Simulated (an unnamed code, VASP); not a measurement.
# NiSe2 (2H NiSe2 monolayer) in two plane-wave programs

Aim: how closely do two programs agree when they are given the same cell, functional and k mesh? Of the first pair: The structure shown is the start of the unnamed-code relaxation below; VASP solves that cell, so the two are compared at the walk's first step.

Calculated with the unnamed code; plane waves, with VASP 6.6.1 beside it; PBE.

## Step 1: The starting structure

The cell holds 3 atoms: 1 Ni and 2 Se. Its edges and angles: a = 3.109 Å, b = 3.109 Å, c = 16.160 Å, α = 90.0°, β = 90.0°, γ = 120.0°. As first built, before any earlier steps moved the atoms or strained the cell (in the runner's words): own sheet built from covalent radii; start for a relaxation. Vacuum lies along c.

Structure file:

```cif
data_structure
_symmetry_space_group_name_H-M 'P 1'
_symmetry_Int_Tables_number 1
_cell_length_a 3.1086
_cell_length_b 3.1086
_cell_length_c 16.1600
_cell_angle_alpha 90.000
_cell_angle_beta 90.000
_cell_angle_gamma 120.000
_cell_volume 135.24
loop_
_atom_site_label
_atom_site_type_symbol
_atom_site_fract_x
_atom_site_fract_y
_atom_site_fract_z
_atom_site_occupancy
Ni1 Ni 0.00000 0.00000 0.50000 1
Se2 Se 0.33333 0.66667 0.59778 1
Se3 Se 0.33333 0.66667 0.40222 1
```

## Step 2: unnamed code: relaxation, PBE

The unnamed code runs on its PAW soft_1 files.

The two programs are compared at the cell with which this relaxation starts, whose forces are those of its first step.

Input file input.yaml:

```yaml
crystal:
  lattice:
    - [3.10856, 0.0, 0.0]
    - [-1.55428, 2.692092, 0.0]
    - [0.0, 0.0, 16.16]
  atoms:
    - { symbol: Ni, position: [0.0, 0.0, 0.5] }
    - { symbol: Se, position: [0.33333333, 0.66666667, 0.59777989] }
    - { symbol: Se, position: [0.33333333, 0.66666667, 0.40222011] }
kpoints:
  mp_grid: { grid: [6, 6, 1] }
scf:
  occupations: { method: fermi_dirac, width: 0.05 }
  max_iter: 100
  lower_state_search: "off"
hamiltonian:
  xc: pbe
  pseudopotentials: { kind: paw, paw: { folder: soft_1 } }
relax:
  adjacent_minimum: "off"
  f_tol: 0.05
  max_steps: 40
  cell: { fix: [c, alpha, beta] }
```

Command:

```sh
> dft run input.yaml --threads 4 --pin off --max-ram 10240MiB --backend cpu --events-out ev --progress --plain --runs-dir out
```

Numbers of over 12 decimals in the logs are rounded to 6 here.

The program printed:

```text
Engine: dft, aarch64-unknown-linux-gnu
Pseudopotentials: kind: paw
Pseudopotential: Ni, paw, valence charge 18, recommended cutoff 420 eV (normal), soft_1/Ni.paw
Pseudopotential: Se, paw, valence charge 16, recommended cutoff 420 eV (normal), soft_1/Se.paw
Functional definition: PBE
  parameter kappa = 0.804
  parameter beta = 0.066725
  exchange = pbe_x(kappa = kappa, mu = beta*pi^2/3)
  correlation = pbe_c(beta = beta)
Crystal: 3 atoms, lattice volume = 135.235 Å³
Basis set: ecut = 420 eV, 2635 PW (Γ), exchange–correlation on 48×48×240 points (8 copies of the dense FFT grid, shifted against one another)
Bands: 30, of which v1, the nominal top of the filled ones, is band 25 counted from 1 (24 counted from 0)
Symmetry: 12 space group operations
Space group: P-6m2 (ITA 187), of the structure as read, at distance tolerance 5.1e-5 Å
k-points: 7 of 36 (time reversal used)
Non-local potential: Ni, projectors of the file, l = 0: 3, l = 1: 2, l = 2: 3, l = 3: 1
Non-local potential: Se, projectors of the file, l = 0: 2, l = 1: 2, l = 2: 3, l = 3: 1
PAW form: soft (Blöchl's): semilocal exchange-correlation on the pseudo side does not see the compensation charge
PAW one-centre angular grid: Ni, 590 points (default); XC on 64 Gauss nodes
PAW one-centre angular grid: Se, 590 points (default); XC on 64 Gauss nodes
Initial density: superposition of atomic densities (neutral atoms: chi_scale 0, normalization atom)
Initial wavefunctions: pseudopotential atomic-orbital guess
Functional: x = pbe(κ = 0.804, μ = 0.219515), c = pbe(β = 0.066725)
SCF iter   1: F=—  HF=-16779.276210 eV  |F-HF|=—  |Δ(HF+E_count)|=         —  Δρ=9.17e-2  dr2=1.35e1  ethr=3.10e-3  ⟨swp⟩=8.3  Hψ=997  notcnv=0
preconditioner: auto → LDOS  [metal: Δε(μ)=0.105 eV  Ē_g=9.756 eV  σ=0.050 eV  W_gap=0.41  n_scr=10 (ndim 8)  ℏωp=15.0 eV  f_vac=0.594  D(μ)=5.44/eV (n_scr^D=54)  β→1.0]
SCF iter   2: F=—  HF=-16778.014379 eV  |F-HF|=—  |Δ(HF+E_count)|=    1.26e0  Δρ=5.63e-2  dr2=4.45e0  ethr=3.10e-3  ⟨swp⟩=3.1  Hψ=333  notcnv=0  defer=4
SCF iter   3: F=—  HF=-16777.882255 eV  |F-HF|=—  |Δ(HF+E_count)|=   1.32e-1  Δρ=2.31e-2  dr2=1.27e0  ethr=3.10e-3  ⟨swp⟩=2.4  Hψ=312  notcnv=0  defer=4
SCF iter   4: F=—  HF=-16777.774391 eV  |F-HF|=—  |Δ(HF+E_count)|=   1.08e-1  Δρ=6.50e-3  dr2=7.19e-2  ethr=2.55e-3  ⟨swp⟩=3.0  Hψ=319  notcnv=0  defer=4
SCF iter   5: F=—  HF=-16777.768874 eV  |F-HF|=—  |Δ(HF+E_count)|=   5.52e-3  Δρ=9.58e-3  dr2=8.39e-2  ethr=1.44e-4  ⟨swp⟩=3.3  Hψ=494  notcnv=0  defer=3
SCF iter   6: F=—  HF=-16777.762491 eV  |F-HF|=—  |Δ(HF+E_count)|=   6.38e-3  Δρ=7.18e-4  dr2=5.13e-4  ethr=1.44e-4  ⟨swp⟩=2.0  Hψ=283  notcnv=0  defer=3
SCF iter   7: F=—  HF=-16777.762828 eV  |F-HF|=—  |Δ(HF+E_count)|=   3.38e-4  Δρ=2.01e-4  dr2=3.48e-5  ethr=1.03e-6  ⟨swp⟩=3.3  Hψ=417  notcnv=0  defer=3
SCF iter   8: F=—  HF=-16777.762807 eV  |F-HF|=—  |Δ(HF+E_count)|=   2.11e-5  Δρ=6.43e-5  dr2=4.19e-6  ethr=6.96e-8  ⟨swp⟩=2.0  Hψ=373  notcnv=0  defer=3
SCF iter   9: F=—  HF=-16777.762811 eV  |F-HF|=—  |Δ(HF+E_count)|=   3.96e-6  Δρ=6.56e-5  dr2=4.02e-6  ethr=8.39e-9  ⟨swp⟩=2.0  Hψ=360  notcnv=0  defer=3
SCF iter  10: F=-16777.762811 eV  HF=-16777.762811 eV  |F-HF|=1.13e-8  |Δ(HF+E_count)|=   1.28e-7  Δρ=8.82e-6  dr2=5.55e-8  ethr=2.00e-10  ⟨swp⟩=5.1  Hψ=1021  notcnv=0
SCF 1 converged in 10 iterations: F = -16777.762811 eV  dr2 = 5.55e-8
  greatest PAW one-centre occupation: 1.001 electrons in one spin orbital (limit 2), on the Ni atom at site 0 (counted from 0), in its partial waves of l = 1
relax step   1: F+E_penalty+E_count = -16777.76281101 eV  Δ(F+E_penalty+E_count) = +0.000e0 eV  max|allowed force component| = 1.803e-1 eV/Å  Δτ_max = 0.0000 Å  P = +2.565 GPa  Ω = 135.235 Å³  fix = [c, alpha, beta]  reactions: c +0.674 GPa  (10 SCF iters, dr2 threshold 1.00e-7 eV, accepted)
[...]
relax step  13: F+E_penalty+E_count = -16778.14209593 eV  Δ(F+E_penalty+E_count) = +7.567e-4 eV  max|allowed force component| = 8.648e-2 eV/Å  Δτ_max = 0.0284 Å  P = +0.170 GPa  Ω = 177.361 Å³  energy of the carried Pulay correction = -1.347e-3 eV  fix = [c, alpha, beta]  (10 SCF iters, rejected (line search))
[...]
relax step  14: F+E_penalty+E_count = -16778.14302735 eV  Δ(F+E_penalty+E_count) = -1.747e-4 eV  max|allowed force component| = 1.082e-2 eV/Å  Δτ_max = 0.0104 Å  P = -0.008 GPa  Ω = 176.103 Å³  energy of the carried Pulay correction = -1.146e-3 eV  fix = [c, alpha, beta]  reactions: c -0.012 GPa  (11 SCF iters, accepted)
[...]
relax step  15: F+E_penalty+E_count = -16778.14379328 eV  Δ(F+E_penalty+E_count) = -7.659e-4 eV  max|allowed force component| = 1.153e-2 eV/Å  Δτ_max = 0.0000 Å  P = -0.020 GPa  Ω = 176.103 Å³  fix = [c, alpha, beta]  reactions: c -0.027 GPa  stress off target by 1.70e-2 GPa on what of the cell is left free  SCF on the basis re-selected at this cell (its energy is not comparable with the rows above)  (9 SCF iters)
basis re-selected at this cell: Δ(F+E_penalty+E_count) = -7.659e-4 eV, ΔP = -0.012 GPa vs the last step (what re-selecting the basis moved, of the pressure what is left beyond the Pulay correction that the steps carried, after the strain that the cell walked since its last selection, with what the two solves' SCF thresholds leave and, on support functions, any second-order correction that the steps lacked; it is no m [...]
SCF converged after 9 iterations
Free energy (F): -16778.143793 eV
Harris-Foulkes:  -16778.143793 eV  (|F-HF|=2.55e-11)
Internal energy: -16778.118691 eV  (E = F + TS)
E sigma→0 (E₀):  -16778.131242 eV
Entropy (-TS):   -0.025103 eV (-8.368 meV/atom)
Fermi energy:    0.686833 eV
--- Per-component energies (eV) ---
  E_band       = -1641.055738
  E_kinetic    = 559.697806
  E_local      = -40851.794713  (includes V_loc(G=0)·N_el)
  E_nonlocal   = -823.852873
  E_hartree    = 20389.248700
  E_xc         = -281.795437
  E_vxc        = -324.694281  (∫ρ·V_xc dr)
  E_paw        = -5918.909932  (= ΣΔE_a)
  E_vpaw       = -978.909322  (= ΣTr[D̂ρ^β])
  E_aug_tail   = 0.000190  (compensation charges beyond the density's cutoff)
  E_ewald      = 10149.287569
  E_smearing   = -0.025103  (= −TS)
  E_closure    = 0.000000  (closes the sum)
  Σ components = -16778.143793   (vs F -16778.143793, Δ=0.00e0)
--- Forces (eV/Å), atoms counted from 1 ---
  atom   1  Ni     0.00000000    -0.00000000    -0.00000000
  atom   2  Se    -0.00000000    -0.00000000    -0.01153112
  atom   3  Se    -0.00000000     0.00000000     0.01153112
  max |Σ_I F_I| component: 3.99e-17 eV/Å
--- Stress (GPa, compression-positive) ---
       -0.016953       0.000000      -0.000000
        0.000000      -0.016953      -0.000000
       -0.000000      -0.000000      -0.026944
  P = ⅓ Tr σ = -0.0203 GPa (-0.203 kbar)
--- Relaxed structure (13 steps of the walk, 10 accepted, 2 SCFs on fresh bases) ---
  F+E_penalty+E_count = -16778.14379328 eV   max|allowed force component| = 1.153e-2 eV/Å   (the final SCF, on the basis selected at the relaxed cell)
  cell:  # Å, volume = 176.1028 Å³
    - [3.547294, 0, 0]
    - [-1.773647, 3.072046, 0]
    - [0, 0, 16.16]
  atoms:
    - { symbol: Ni, position: [3.700743442989875e-17, 3.2895496857430804e-17, 0.500000] }
    - { symbol: Se, position: [0.333333, 0.666667, 0.579450] }
    - { symbol: Se, position: [0.333333, 0.666667, 0.420550] }
```

Wall time 14 s (4 threads of Arm Neoverse V1, shared host); peak memory 0.46 GiB.

Reading the cycles: dr2 is the Hartree energy of the density residual (eV), the measure of convergence; HF is the Harris–Foulkes estimate of the energy, which meets the free energy F at convergence.

## Step 3: VASP: single point, PBE, start cell, pair 1

The same cell, functional, mesh and smearing now go to VASP, with its own data sets.

Lines of VASP's logs that name or quote its potential files are left out.

Input file INCAR:

```
SYSTEM = NiSe2
PREC = Accurate
ENCUT = 520
EDIFF = 1E-06
NELM = 120
ISMEAR = -1
SIGMA = 0.05
LREAL = .FALSE.
ALGO = Normal
GGA = PE
NBANDS = 17
LASPH = .TRUE.
LORBIT = 11
LWAVE = .FALSE.
LCHARG = .FALSE.
ISIF = 2
GGA_COMPAT = .FALSE.
```

Input file POSCAR:

```
NiSe2
1.0
    3.1085600000      0.0000000000      0.0000000000
   -1.5542800000      2.6920920000      0.0000000000
    0.0000000000      0.0000000000     16.1600000000
Ni Se
1 2
Direct
    0.0000000000      0.0000000000      0.5000000000
    0.3333333333      0.6666666667      0.5977798886
    0.3333333333      0.6666666667      0.4022201114
```

Input file KPOINTS:

```
Automatic mesh
0
Gamma
6 6 1
0 0 0
```

The projector-augmented-wave data sets are Ni and Se (PBE family, release 64).

Command:

```sh
> mpirun -np 1 vasp_std
```

The program printed:

```text
[banner, memory and clock lines left out]
running    1 mpi-ranks, on    1 nodes
 distrk:  each k-point on    1 cores,    1 groups
 distr:  one band on    1 cores,    1 groups

 POSCAR found type information on POSCAR NiSe
 POSCAR found :  2 types and       3 ions
 LDA part: xc-table for (Slater+PW92), standard interpolation
 POSCAR, INCAR and KPOINTS ok, starting setup
 FFT: planning ... GRIDC
 FFT: planning ... GRID_SOFT
 FFT: planning ... GRID
 WAVECAR not read
 entering main loop
       N       E                     dE             d eps       ncg     rms          rms(c)
DAV:   1     0.147170778848E+03    0.14717E+03   -0.86538E+03   238   0.107E+03
DAV:   2     0.187799584163E+01   -0.14529E+03   -0.13978E+03   301   0.237E+02
DAV:   3    -0.133226585029E+02   -0.15201E+02   -0.14747E+02   275   0.822E+01
DAV:   4    -0.137801774665E+02   -0.45752E+00   -0.45634E+00   313   0.155E+01
DAV:   5    -0.137875338998E+02   -0.73564E-02   -0.73562E-02   322   0.180E+00    0.146E+01
DAV:   6    -0.191295793705E+02   -0.53420E+01   -0.35171E+01   254   0.136E+02    0.256E+01
DAV:   7    -0.132040279092E+02    0.59256E+01   -0.79334E+00   295   0.702E+01    0.932E+00
DAV:   8    -0.126377980585E+02    0.56623E+00   -0.58675E+00   302   0.583E+01    0.629E+00
DAV:   9    -0.123479383475E+02    0.28986E+00   -0.12655E+00   281   0.215E+01    0.601E-01
DAV:  10    -0.123491761409E+02   -0.12378E-02   -0.71910E-02   269   0.194E+00    0.389E-01
DAV:  11    -0.123472749519E+02    0.19012E-02   -0.47472E-03   290   0.117E+00    0.186E-01
DAV:  12    -0.123463697286E+02    0.90522E-03   -0.27677E-03   278   0.730E-01    0.142E-01
DAV:  13    -0.123461546899E+02    0.21504E-03   -0.47359E-04   298   0.443E-01    0.358E-02
DAV:  14    -0.123460592683E+02    0.95422E-04   -0.87420E-05   287   0.663E-02    0.144E-02
DAV:  15    -0.123460508193E+02    0.84490E-05   -0.33780E-05   255   0.376E-02    0.169E-02
DAV:  16    -0.123461000952E+02   -0.49276E-04   -0.37168E-05   256   0.369E-02    0.143E-02
DAV:  17    -0.123461779194E+02   -0.77824E-04   -0.74753E-06   287   0.269E-02    0.757E-03
DAV:  18    -0.123462224763E+02   -0.44557E-04   -0.56361E-06   279   0.218E-02    0.777E-03
DAV:  19    -0.123462484085E+02   -0.25932E-04   -0.14281E-06   213   0.216E-02    0.339E-03
DAV:  20    -0.123462670352E+02   -0.18627E-04   -0.11830E-06   214   0.926E-03    0.170E-03
DAV:  21    -0.123462706085E+02   -0.35733E-05   -0.19238E-07   223   0.477E-03    0.103E-03
DAV:  22    -0.123462710994E+02   -0.49089E-06   -0.62923E-08   193   0.181E-03
   1 F= -.12346271E+02 E0= -.12323357E+02  d E =-.458273E-01
```

Hardware: 1 MPI rank of AMD EPYC 7R43 (Zen 3), shared host.

[end of part 1 of 2]

[Lines on the potential files, build, host, timing and source positions are cut from VASP's logs without a mark.]

[Logs are printed without paths, hosts, clocks, repeated set-up lines and the standing remarks that a program may print on its own settings, such as how far it seeks lower states.]

[Hosts, paths, dates, database ids (printed as entryN), source tags and the programs' standing remarks are cut or masked in the printed files.]

[VASP runs that did not converge can be left out without a line of their own.]
